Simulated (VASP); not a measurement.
All values below come from PBE GGA, VASP's PBE PAW potentials (set 64) (plane waves; VASP).

A VASP calculation is set up with these files.

POSCAR:
```
GaP
3.9308070
  0.0000000000   0.7071067086   0.7071067086
  0.7071067086   0.0000000000   0.7071067086
  0.7071067086   0.7071067086   0.0000000000
Ga P
1 1
Cartesian
  0.0000000000   0.0000000000   0.0000000000
  0.3535533543   0.3535533543   0.3535533543
```

INCAR:
```
# general
SYSTEM  = GaP
PREC    = Accurate
ENCUT   = 400   # plane-wave cut-off (eV)
LREAL   = .FALSE.
LASPH   = .TRUE.   # aspherical one-centre terms
NBANDS  = 26

# electronic loop
EDIFF   = 1E-6   # SCF stop (eV)
NELM    = 100   # most electronic steps
ALGO    = Normal   # blocked Davidson
LMAXMIX = 4   # l cut-off of mixed one-centre charges

# smearing
ISMEAR  = 0
SIGMA   = 0.05

# functional
GGA     = PE

# ions
ISIF    = 2

# output
LWAVE   = .FALSE.
LCHARG  = .FALSE.
```

### KPOINTS
```
Automatic mesh
0
Gamma
7 7 7
0 0 0
```

POTCAR, in this order: Ga_d P (PBE.64 set). Program: vasp_std.

Output

**OSZICAR**
```
       N       E                     dE             d eps       ncg     rms          rms(c)
DAV:   1     0.102617143211E+03    0.10262E+03   -0.66016E+03  1200   0.848E+02
DAV:   2     0.195371923680E+01   -0.10066E+03   -0.91180E+02  1152   0.250E+02
DAV:   3    -0.915165978567E+01   -0.11105E+02   -0.10960E+02  1270   0.551E+01
DAV:   4    -0.936497392069E+01   -0.21331E+00   -0.21316E+00  1218   0.816E+00
DAV:   5    -0.936702479679E+01   -0.20509E-02   -0.20506E-02  1358   0.795E-01    0.398E+00
DAV:   6    -0.913437739903E+01    0.23265E+00   -0.19141E-01  1534   0.599E+00    0.262E+00
DAV:   7    -0.911171710146E+01    0.22660E-01   -0.57611E-02  1286   0.112E+00    0.104E+00
DAV:   8    -0.911215931895E+01   -0.44222E-03   -0.96367E-03  1172   0.746E-01    0.183E-01
DAV:   9    -0.911263358344E+01   -0.47426E-03   -0.10287E-03  1202   0.289E-01    0.917E-02
DAV:  10    -0.911270303833E+01   -0.69455E-04   -0.68348E-05  1310   0.537E-02    0.506E-02
DAV:  11    -0.911277286160E+01   -0.69823E-04   -0.67103E-05  1132   0.447E-02    0.423E-03
DAV:  12    -0.911277302306E+01   -0.16146E-06   -0.14414E-06  1292   0.735E-03
   1 F= -.91127730E+01 E0= -.91127730E+01  d E =-.372231E-12
```

**OUTCAR**
```
------------------------ aborting loop because EDIFF is reached ----------------------------------------
  FORCE on cell =-STRESS in cart. coord.  units (eV):
  Direction    XX          YY          ZZ          XY          YZ          ZX
  --------------------------------------------------------------------------------------
  Total       -0.6119819     -0.6119819     -0.6119819      0.0000000      0.0000000      0.0000000
  in kB      -22.8306934    -22.8306934    -22.8306934      0.0000000      0.0000000      0.0000000
  external PRESSURE =     -22.8306934 kB  Pullay stress =       0.0000000 kB
  volume of cell :       42.95
      direct lattice vectors                 reciprocal lattice vectors
     0.000000000  2.779500000  2.779500000    -0.179888469  0.179888469  0.179888469
     2.779500000  0.000000000  2.779500000     0.179888469 -0.179888469  0.179888469
     2.779500000  2.779500000  0.000000000     0.179888469  0.179888469 -0.179888469
  FREE ENERGIE OF THE ION-ELECTRON SYSTEM (eV)
  ---------------------------------------------------
  free  energy   TOTEN  =        -9.1127730231 eV

  energy  without entropy=       -9.1127730231  energy(sigma->0) =       -9.11277302
```
(Selected blocks of OUTCAR.)

**OUTCAR**
```
 val. band max:        4.0696716486   @ k =   0.0000   0.0000   0.0000

 cond. band min:       5.4114456060   @ k =   0.0000   0.0000   0.0000


 Fermi energy:         4.2950156535

 k-point     1 :       0.0000    0.0000    0.0000
  band No.  band energies     occupation
      1     -10.3954      2.00000
      2     -10.3954      2.00000
      3     -10.3954      2.00000
      4     -10.3125      2.00000
      5     -10.3125      2.00000
      6      -7.9937      2.00000
      7       4.0697      2.00000
      8       4.0697      2.00000
      9       4.0697      2.00000
     10       5.4114      0.00000
     11       7.9671      0.00000
     12       7.9671      0.00000
     13       7.9671      0.00000
     14      12.6242      0.00000
     15      13.7728      0.00000
     16      13.7728      0.00000
     17      16.3475      0.00000
     18      16.3475      0.00000
     19      16.3475      0.00000
     20      19.5862      0.00000
     21      27.9722      0.00000
     22      27.9722      0.00000
     23      27.9722      0.00000
     24      30.3462      0.00000
     25      30.3462      0.00000
     26      30.3468      0.00000

 k-point     2 :       0.1429    0.0000    0.0000
  band No.  band energies     occupation
      1     -10.4087      2.00000
      2     -10.3907      2.00000
      3     -10.3907      2.00000
      4     -10.3128      2.00000
      5     -10.3128      2.00000
      6      -7.7505      2.00000
      7       2.1326      2.00000
      8       3.8069      2.00000
      9       3.8069      2.00000
     10       6.2162      0.00000
     11       8.3715      0.00000
     12       8.3715      0.00000
     13       8.6075      0.00000
     14      13.0905      0.00000
     15      13.0905      0.00000
     16      13.6757      0.00000
     17      15.6515      0.00000
     18      17.9264      0.00000
     19      17.9264      0.00000
     20      21.3127      0.00000
     21      25.3561      0.00000
     22      25.6383      0.00000
...
```

The compound is GaP in the zinc blende structure. The cell was not relaxed at this level and is stretched, as the negative pressure shows. Both band edges fall at Γ here, on a mesh that misses the X point, whereas real GaP has an indirect gap with its conduction band minimum near X. The run is one of a series of settings (NBANDS = 26 against the base run), some of them coarse on purpose.
